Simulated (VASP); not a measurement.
Computed with PBE GGA, VASP's PBE PAW potentials (set 64) (plane waves; VASP).

VASP input:

**INCAR**
```
SYSTEM = PdIn
PREC = Accurate; ENCUT = 400; LREAL = .False.
LASPH = .True.
EDIFF = 1E-6; NELM = 100; ALGO = Normal
LMAXMIX = 4
ISMEAR = 1; SIGMA = 0.1
GGA = PE
IBRION = 2; NSW = 40; ISIF = 2
EDIFFG = -0.01
LWAVE = .False.; LCHARG = .False.
```

### POSCAR
```
PdIn
1.0
  3.3150000000   0.0000000000   0.0000000000
  0.0000000000   3.3150000000   0.0000000000
  0.0000000000   0.0000000000   3.3150000000
In Pd
1 1
Cart
  1.7774999999   1.7075000001   1.6575000000
  0.0000000000   0.0000000000   0.0000000000
```

### KPOINTS
```
Automatic mesh
0
Gamma
8 8 8
0 0 0
```

POTCAR, in this order: In_d Pd (PBE.64 set). Program: vasp_std.

Unless said otherwise, spin-orbit coupling is left out, though it shifts the bands of the heavy elements here.

### Question
Predict the energy per atom (σ→0), band gap (on the k-mesh).

### Answer

```
Quantity                                                     Value
------------------------  ----------------------------------------
energy per atom (σ→0)                               -4.371 eV/atom
band gap (on the k-mesh)  none (metal, semimetal or under 0.01 eV)
```

**OSZICAR**
```
...
DAV:   6    -0.874347545969E+01   -0.38979E-06   -0.12322E-05  6246   0.339E-02    0.240E-02
DAV:   7    -0.874347577007E+01   -0.31038E-06   -0.12703E-06  3235   0.146E-02
   3 F= -.87434758E+01 E0= -.87426865E+01  d E =-.284213E-01
       N       E                     dE             d eps       ncg     rms          rms(c)
DAV:   1    -0.874344358441E+01    0.31875E-04   -0.32879E-02  5184   0.130E+00    0.269E-02
DAV:   2    -0.874349646080E+01   -0.52876E-04   -0.56514E-04  7709   0.269E-01    0.111E-02
DAV:   3    -0.874349613940E+01    0.32140E-06   -0.37585E-06  5460   0.168E-02
   4 F= -.87434961E+01 E0= -.87427068E+01  d E =-.284416E-01
```

The compound is PdIn in the CsCl type structure. In the starting cell atoms are displaced from their ideal sites. This run relaxes the ions in a fixed cell. Symmetry was kept, so distortions that lower it aren't found. The electron count is odd and the run is not spin-polarised, which forces a metal.
